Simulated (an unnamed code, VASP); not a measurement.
# Cross-check of Mo (111) between VASP and the unnamed code, part 2 of 3

One calculation is typed for both programs; each brings its own data sets. How far apart do they land? Of the first pair: The structure shown is the start of the unnamed-code relaxation below; VASP solves that cell, so the two are compared at the walk's first step.

VASP 6.6.1 and the unnamed code.

So far: Set-up; the unnamed code: relaxation, PBE.

## Step 3: VASP: single point, PBE, start cell, pair 1

Level of this step: PBE; plane waves and PAW (Mo_sv) (VASP).

The same cell, functional, mesh and smearing now go to VASP, with its own data sets.

Lines of VASP's logs that name or quote its potential files are left out.

File INCAR:

```
SYSTEM = Mo
PREC = Accurate
ENCUT = 400
EDIFF = 1E-06
NELM = 120
ISMEAR = 1
SIGMA = 0.1
LREAL = .FALSE.
ALGO = Normal
GGA = PE
NBANDS = 112
LASPH = .TRUE.
LORBIT = 11
LWAVE = .FALSE.
LCHARG = .FALSE.
ISIF = 2
LDIPOL = .TRUE.
IDIPOL = 3
DIPOL = 0.5 0.5 0.5
LVHAR = .TRUE.
GGA_COMPAT = .FALSE.
NELMDL = -8
KPAR = 4
```

File POSCAR:

```
Mo
1.0
    4.4547727215      0.0000000000      0.0000000000
   -2.2273863607      3.8579463449      0.0000000000
    0.0000000000      0.0000000000     26.9119200877
Mo
13
Direct
    0.0000000000      0.0000000000      0.2972660448
    0.3333333333      0.6666666667      0.3310550498
    0.6666666667      0.3333333333      0.3648440175
    0.0000000000      0.0000000000      0.3986330225
    0.3333333333      0.6666666667      0.4324220274
    0.6666666667      0.3333333333      0.4662109951
    0.0000000000      0.0000000000      0.5000000000
    0.3333333333      0.6666666667      0.5337890049
    0.6666666667      0.3333333333      0.5675779726
    0.0000000000      0.0000000000      0.6013669776
    0.3333333333      0.6666666667      0.6351559825
    0.6666666667      0.3333333333      0.6689449502
    0.0000000000      0.0000000000      0.7027339552
```

File KPOINTS:

```
Automatic mesh
0
Gamma
12 12 1
0 0 0
```

The projector-augmented-wave data sets are Mo_sv (PBE family, release 64).

Command:

```sh
mpirun -np 4 vasp_std
```

Numbers of over 12 decimals in the logs are rounded to 6 here.

Output:

```text
[banner, memory and clock lines left out]
running    4 mpi-ranks, on    1 nodes
 distrk:  each k-point on    1 cores,    4 groups
 distr:  one band on    1 cores,    1 groups

 POSCAR found type information on POSCAR Mo
 POSCAR found :  1 types and      13 ions
 LDA part: xc-table for (Slater+PW92), standard interpolation
 POSCAR, INCAR and KPOINTS ok, starting setup
 FFT: planning ... GRIDC
 FFT: planning ... GRID_SOFT
 FFT: planning ... GRID
 WAVECAR not read
 entering main loop
       N       E                     dE             d eps       ncg     rms          rms(c)
DAV:   1     0.178503483220E+04    0.17850E+04   -0.10670E+05  5480   0.126E+03
DAV:   2    -0.773576909515E+02   -0.18624E+04   -0.18070E+04  4808   0.434E+02
DAV:   3    -0.144589174787E+03   -0.67231E+02   -0.64881E+02  5816   0.705E+01
DAV:   4    -0.146825219356E+03   -0.22360E+01   -0.21875E+01  5568   0.980E+00
DAV:   5    -0.146915674065E+03   -0.90455E-01   -0.89736E-01  5840   0.161E+00
DAV:   6    -0.146919135943E+03   -0.34619E-02   -0.34472E-02  5632   0.281E-01
DAV:   7    -0.146919340208E+03   -0.20427E-03   -0.20377E-03  5184   0.589E-02
DAV:   8    -0.146919354915E+03   -0.14707E-04   -0.14683E-04  5008   0.135E-02    0.473E+01
DAV:   9    -0.163935374651E+03   -0.17016E+02   -0.14058E+02  5808   0.373E+01    0.384E+01
DAV:  10    -0.181412581077E+03   -0.17477E+02   -0.41411E+02  6168   0.538E+01    0.437E+01
DAV:  11    -0.153887641380E+03    0.27525E+02   -0.30354E+02  5768   0.362E+01    0.293E+01
DAV:  12    -0.135613767987E+03    0.18274E+02   -0.92667E+01  5744   0.210E+01    0.107E+01
DAV:  13    -0.135752742770E+03   -0.13897E+00   -0.69476E+00  5632   0.682E+00    0.986E+00
DAV:  14    -0.135651727795E+03    0.10101E+00   -0.50997E-01  5752   0.316E+00    0.840E+00
[...]
DAV:  28    -0.135054581834E+03   -0.56360E-04   -0.20583E-05  4752   0.153E-02    0.146E-02
DAV:  29    -0.135054633612E+03   -0.51778E-04   -0.10998E-05  3840   0.562E-03    0.662E-03
DAV:  30    -0.135054662060E+03   -0.28448E-04   -0.17311E-06  3392   0.386E-03    0.494E-03
DAV:  31    -0.135054700898E+03   -0.38838E-04   -0.39586E-06  3744   0.532E-03    0.367E-03
DAV:  32    -0.135054712134E+03   -0.11236E-04   -0.83616E-07  3152   0.258E-03    0.659E-04
DAV:  33    -0.135054718881E+03   -0.67473E-05   -0.45615E-07  3072   0.116E-03    0.591E-04
DAV:  34    -0.135054720079E+03   -0.11980E-05   -0.81246E-08  2808   0.594E-04    0.306E-04
DAV:  35    -0.135054720577E+03   -0.49814E-06   -0.43053E-08  2696   0.341E-04
   1 F= -.13505472E+03 E0= -.13505469E+03  d E =-.893945E-04
```

Parts of OUTCAR (step 3):

```text
ion  position               nearest neighbor table
   1  0.000  0.000  0.297-   4 2.73   2 2.73   2 2.73   2 2.73   3 3.15   3 3.15   3 3.15
   2  0.333  0.667  0.331-   3 2.73   3 2.73   3 2.73   5 2.73   1 2.73   1 2.73   1 2.73   4 3.15
                             4 3.15   4 3.15
   3  0.667  0.333  0.365-   2 2.73   2 2.73   2 2.73   6 2.73   4 2.73   4 2.73   4 2.73   1 3.15
                             1 3.15   1 3.15   5 3.15   5 3.15   5 3.15
   4  0.000  0.000  0.399-   7 2.73   1 2.73   5 2.73   5 2.73   5 2.73   3 2.73   3 2.73   3 2.73
                             6 3.15   6 3.15   6 3.15   2 3.15   2 3.15   2 3.15
   5  0.333  0.667  0.432-   6 2.73   6 2.73   6 2.73   8 2.73   2 2.73   4 2.73   4 2.73   4 2.73
                             7 3.15   7 3.15   7 3.15   3 3.15   3 3.15   3 3.15
   6  0.667  0.333  0.466-   5 2.73   5 2.73   5 2.73   9 2.73   3 2.73   7 2.73   7 2.73   7 2.73
                             4 3.15   4 3.15   4 3.15   8 3.15   8 3.15   8 3.15
   7  0.000  0.000  0.500-   4 2.73  10 2.73   8 2.73   6 2.73   8 2.73   6 2.73   6 2.73   8 2.73
                             9 3.15   5 3.15   9 3.15   5 3.15   5 3.15   9 3.15
   8  0.333  0.667  0.534-   9 2.73   9 2.73   9 2.73   5 2.73  11 2.73   7 2.73   7 2.73   7 2.73
                            10 3.15  10 3.15  10 3.15   6 3.15   6 3.15   6 3.15
   9  0.667  0.333  0.568-   8 2.73   8 2.73   8 2.73   6 2.73  12 2.73  10 2.73  10 2.73  10 2.73
                             7 3.15   7 3.15   7 3.15  11 3.15  11 3.15  11 3.15
  10  0.000  0.000  0.601-   7 2.73  13 2.73  11 2.73  11 2.73  11 2.73   9 2.73   9 2.73   9 2.73
                            12 3.15  12 3.15  12 3.15   8 3.15   8 3.15   8 3.15
  11  0.333  0.667  0.635-  12 2.73  12 2.73  12 2.73   8 2.73  10 2.73  10 2.73  10 2.73  13 3.15
                            13 3.15  13 3.15   9 3.15   9 3.15   9 3.15
  12  0.667  0.333  0.669-  11 2.73  11 2.73  11 2.73   9 2.73  13 2.73  13 2.73  13 2.73  10 3.15
                            10 3.15  10 3.15
  13  0.000  0.000  0.703-  10 2.73  12 2.73  12 2.73  12 2.73  11 3.15  11 3.15  11 3.15

  LATTYP: Found a hexagonal cell.
 ALAT       =     4.4547727215
 C/A-ratio  =     6.0411432345

 Subroutine GETGRP returns: Found 12 space group operations
 (whereof 12 operations were pure point group operations)

The static configuration has the point symmetry D_3d.

 Found     19 irreducible k-points:

   k-points           NKPTS =     19   k-points in BZ     NKDIM =     19   number of bands    NBANDS=    112

   dimension x,y,z NGX =    30 NGY =   30 NGZ =  180
   dimension x,y,z NGXF=    60 NGYF=   60 NGZF=  360

   ENCUT  =  400.0 eV  29.40 Ry    5.42 a.u.   7.26  7.26 43.89*2*pi/ulx,y,z

   NELECT =     182.0000    total number of electrons

 k-points in reciprocal lattice and weights: Automatic mesh
   0.00000000  0.00000000  0.00000000       0.007
   0.08333333  0.00000000  0.00000000       0.042
   0.16666667  0.00000000  0.00000000       0.042
   0.25000000 -0.00000000  0.00000000       0.042
   0.33333333  0.00000000  0.00000000       0.042
   0.41666667 -0.00000000  0.00000000       0.042
   0.50000000 -0.00000000  0.00000000       0.021
   0.08333333  0.08333333  0.00000000       0.042
   0.16666667  0.08333333  0.00000000       0.083
[...]
0.33333333  0.25000000  0.00000000       0.083
   0.33333333  0.33333333  0.00000000       0.014

 dipolmoment           0.000000      0.000000     -0.000000 electrons x Angstroem

 average (electrostatic) potential at core
       1 -78.0155       2 -78.1049       3 -78.3085       4 -78.2645       5 -78.3501
       6 -78.2096       7 -78.2653       8 -78.2096       9 -78.3501      10 -78.2645
      11 -78.3085      12 -78.1049      13 -78.0155

 E-fermi :   3.5290

 k-point     1 :       0.0000    0.0000    0.0000
  band No.  band energies     occupation
    ...
     88       2.2939      2.00000
     89       2.3294      2.00000
     90       2.5520      2.00000
     91       2.9374      2.00000
     92       3.5488      0.67194
     93       4.1951     -0.00000
     94       4.6829     -0.00000
     95       4.7108     -0.00000
     96       4.7108     -0.00000
     97       4.7259     -0.00000
    ...

 k-point     2 :       0.0833    0.0000    0.0000
  band No.  band energies     occupation
    ...
     87       2.3629      2.00000
     88       2.3760      2.00000
     89       2.4470      2.00000
     90       2.5697      2.00000
     91       2.9650      2.00000
     92       3.5770      0.28257
     93       4.1763     -0.00000
     94       4.6329     -0.00000
     95       4.6780     -0.00000
     96       4.6795     -0.00000
    ...

 k-point     3 :       0.1667    0.0000    0.0000
  band No.  band energies     occupation
    ...
     87       2.5544      2.00000
     88       2.6449      2.00000
     89       2.6671      2.00000
     90       2.7624      2.00000
     91       3.1032      2.00000
     92       3.6723     -0.06098
     93       4.1019     -0.00000
     94       4.2248     -0.00000
     95       4.5157     -0.00000
     96       4.5528     -0.00000
    ...

  Total      -10.1666591    -10.1666591     -8.2347121     -0.0000000      0.0000000      0.0000000
  in kB      -35.2178164    -35.2178164    -28.5254551     -0.0000000      0.0000000      0.0000000
  external PRESSURE =     -32.9870293 kB  Pullay stress =       0.0000000 kB

  energy-cutoff  :      400.00
  volume of cell :      462.52
      direct lattice vectors                 reciprocal lattice vectors
     4.454772722  0.000000000  0.000000000     0.224478343  0.129602632  0.000000000
    -2.227386361  3.857946345  0.000000000     0.000000000  0.259205264  0.000000000
     0.000000000  0.000000000 26.911920088     0.000000000  0.000000000  0.037158255

 POSITION                                       TOTAL-FORCE (eV/Angst)
 -----------------------------------------------------------------------------------
      0.00000      0.00000      8.00000         0.000000      0.000000      2.003163
     -0.00000      2.57196      8.90933         0.000000     -0.000000     -0.070969
      2.22739      1.28598      9.81865        -0.000000      0.000000     -1.022833
      0.00000      0.00000     10.72798         0.000000      0.000000     -0.909053
     -0.00000      2.57196     11.63731        -0.000000      0.000000     -0.481375
      2.22739      1.28598     12.54663        -0.000000      0.000000     -0.092902
      0.00000      0.00000     13.45596         0.000000      0.000000      0.000000
     -0.00000      2.57196     14.36529         0.000000     -0.000000      0.092902
      2.22739      1.28598     15.27461         0.000000      0.000000      0.481375
      0.00000      0.00000     16.18394         0.000000     -0.000000      0.909053
     -0.00000      2.57196     17.09327         0.000000      0.000000      1.022833
      2.22739      1.28598     18.00259         0.000000      0.000000      0.070969
      0.00000      0.00000     18.91192         0.000000      0.000000     -2.003163
 -----------------------------------------------------------------------------------
    total drift:                               -0.000000      0.000000     -0.000010

  FREE ENERGIE OF THE ION-ELECTRON SYSTEM (eV)
  ---------------------------------------------------
  free  energy   TOTEN  =      -135.0547205772 eV

  energy  without entropy=     -135.0546311826  energy(sigma->0) =     -135.05469078

 vacuum level on the upper side and lower side of the slab         7.149         7.149

 total charge
# of ion       s       p       d       tot
------------------------------------------
    1        2.338   6.045   3.944  12.327
    2        2.389   6.155   3.893  12.437
    3        2.368   6.175   3.872  12.415
    4        2.378   6.204   3.908  12.489
    5        2.384   6.211   3.889  12.484
    6        2.380   6.208   3.920  12.508
    7        2.384   6.206   3.910  12.499
    8        2.380   6.208   3.920  12.508
    9        2.384   6.211   3.889  12.484
   10        2.378   6.204   3.908  12.489
   11        2.368   6.175   3.872  12.415
   12        2.389   6.155   3.893  12.437
   13        2.338   6.045   3.944  12.327
--------------------------------------------------
tot         30.857  80.201  50.762 161.820

[... 3 further parts left out ...]
```

## Step 4: Comparison

Known differences besides the potentials themselves: the cutoff is 420 eV in the unnamed code and 400 eV in VASP. Total energies have different zeros and are not compared.

Forces on 8 of the 13 atoms, those with the largest forces and the largest differences (eV/Å; atoms numbered as in POSCAR):

| atom | unnamed code x, y, z | VASP x, y, z |
| --- | --- | --- |
| Mo1 | 0.000, 0.000, 2.027 | 0.000, 0.000, 2.003 |
| Mo3 | 0.000, 0.000, -1.007 | 0.000, 0.000, -1.023 |
| Mo4 | 0.000, 0.000, -0.904 | 0.000, 0.000, -0.909 |
| Mo9 | 0.000, 0.000, 0.479 | 0.000, 0.000, 0.481 |
| Mo10 | 0.000, 0.000, 0.904 | 0.000, 0.000, 0.909 |
| Mo11 | 0.000, 0.000, 1.007 | 0.000, 0.000, 1.023 |
| Mo12 | 0.000, 0.000, 0.050 | 0.000, 0.000, 0.071 |
| Mo13 | 0.000, 0.000, -2.027 | 0.000, 0.000, -2.003 |

The forces differ by 8.0 meV/Å r.m.s., which is 1.4 % of the r.m.s. force of 0.561 eV/Å (both taken over all components). Where the cell holds vacuum, a pressure given here is an average over it and none of the material.

## Step 5: unnamed code: relaxation, PBE

This run makes the geometry at which the two programs are then compared.

The structure compared here is the end of the unnamed-code relaxation.

This is the run of step 2 again, met here at its other cell.

## Step 6: VASP: single point, PBE, relaxed atoms in a fixed cell, pair 2

The same cell, functional, mesh and smearing now go to VASP, with its own data sets.

INCAR is that of step 3.

File POSCAR:

```
Mo
1.0
    4.4547727215      0.0000000000      0.0000000000
   -2.2273863607      3.8579463449      0.0000000000
    0.0000000000      0.0000000000     26.9119200877
Mo
13
Direct
    0.0000000000      0.0000000000      0.3051147857
    0.3333333333      0.6666666667      0.3324921068
    0.6666666667      0.3333333333      0.3598200139
    0.0000000000      0.0000000000      0.3972476207
    0.3333333333      0.6666666667      0.4305098270
    0.6666666667      0.3333333333      0.4653409566
    0.0000000000      0.0000000000      0.5000000000
    0.3333333333      0.6666666667      0.5346590433
    0.6666666667      0.3333333333      0.5694901730
    0.0000000000      0.0000000000      0.6027523792
    0.3333333333      0.6666666667      0.6401799860
    0.6666666667      0.3333333333      0.6675078931
    0.0000000000      0.0000000000      0.6948852142
```

KPOINTS is that of step 3.

Command:

```sh
mpirun -np 4 vasp_std
```

Output:

```text
[... set-up lines as in an earlier step ...]
 entering main loop
       N       E                     dE             d eps       ncg     rms          rms(c)
DAV:   1     0.180341502784E+04    0.18034E+04   -0.10684E+05  5464   0.126E+03
DAV:   2    -0.760638862458E+02   -0.18795E+04   -0.18220E+04  4784   0.436E+02
DAV:   3    -0.144206433711E+03   -0.68143E+02   -0.65774E+02  5784   0.712E+01
DAV:   4    -0.146435718278E+03   -0.22293E+01   -0.21827E+01  5560   0.993E+00
[...]
DAV:  32    -0.135726099264E+03   -0.16803E-04   -0.15892E-06  3440   0.223E-03    0.218E-03
DAV:  33    -0.135726103585E+03   -0.43211E-05   -0.33251E-07  3128   0.108E-03    0.637E-04
DAV:  34    -0.135726104287E+03   -0.70262E-06   -0.73455E-08  2800   0.633E-04
   1 F= -.13572610E+03 E0= -.13572534E+03  d E =-.228881E-02
```

Hardware: 4 MPI ranks of Intel Xeon Platinum 8259CL at 2.50GHz (Skylake/Cascade Lake), shared host.

OUTCAR, selected parts (step 6):

```text
  Total       -4.7019609     -4.7019609     -0.7460149     -0.0000000      0.0000000      0.0000000
  in kB      -16.2878279    -16.2878279     -2.5842329     -0.0000000      0.0000000      0.0000000
  external PRESSURE =     -11.7199629 kB  Pullay stress =       0.0000000 kB

 POSITION                                       TOTAL-FORCE (eV/Angst)
 -----------------------------------------------------------------------------------
      0.00000      0.00000      8.21122         0.000000     -0.000000     -0.047641
     -0.00000      2.57196      8.94800         0.000000     -0.000000     -0.020993
      2.22739      1.28598      9.68345         0.000000      0.000000     -0.004567
      0.00000      0.00000     10.69070        -0.000000      0.000000      0.022716
     -0.00000      2.57196     11.58585        -0.000000      0.000000      0.005018
      2.22739      1.28598     12.52322         0.000000      0.000000     -0.001070
      0.00000      0.00000     13.45596         0.000000      0.000000      0.000000
     -0.00000      2.57196     14.38870        -0.000000     -0.000000      0.001070
      2.22739      1.28598     15.32607        -0.000000     -0.000000     -0.005018
      0.00000      0.00000     16.22122         0.000000     -0.000000     -0.022716
     -0.00000      2.57196     17.22847         0.000000      0.000000      0.004567
      2.22739      1.28598     17.96392        -0.000000      0.000000      0.020993
      0.00000      0.00000     18.70070        -0.000000      0.000000      0.047641
 -----------------------------------------------------------------------------------
    total drift:                                0.000000      0.000000      0.000048

  FREE ENERGIE OF THE ION-ELECTRON SYSTEM (eV)
  ---------------------------------------------------
  free  energy   TOTEN  =      -135.7261042874 eV

  energy  without entropy=     -135.7238154731  energy(sigma->0) =     -135.72534135

[... 2 parts as in an earlier step ...]

[... 1 further part left out ...]
[key lines of the parts left out:]
E-fermi :   3.3695
```

## Step 7: Differences

The two programs side by side:

| quantity | unnamed code | VASP | difference |
| --- | --- | --- | --- |
| work function, lower of the two faces (eV) | 3.89 | 3.89 | 0.00 |
| work function, higher of the two faces (eV) | 3.89 | 3.89 | 0.00 |

The largest component of a force difference here is 51 meV/Å. Where the cell holds vacuum, a pressure given here is an average over it and none of the material.

(Continued in part 3 of 3.)

[Lines on the potential files, build, host, timing and source positions are cut from VASP's logs without a mark.]

[Logs are printed without paths, hosts, clocks, repeated set-up lines and the standing remarks that a program may print on its own settings, such as how far it seeks lower states.]

[Hosts, paths, dates, database ids (printed as entryN), source tags and the programs' standing remarks are cut or masked in the printed files.]

[VASP runs that did not converge can be left out without a line of their own.]
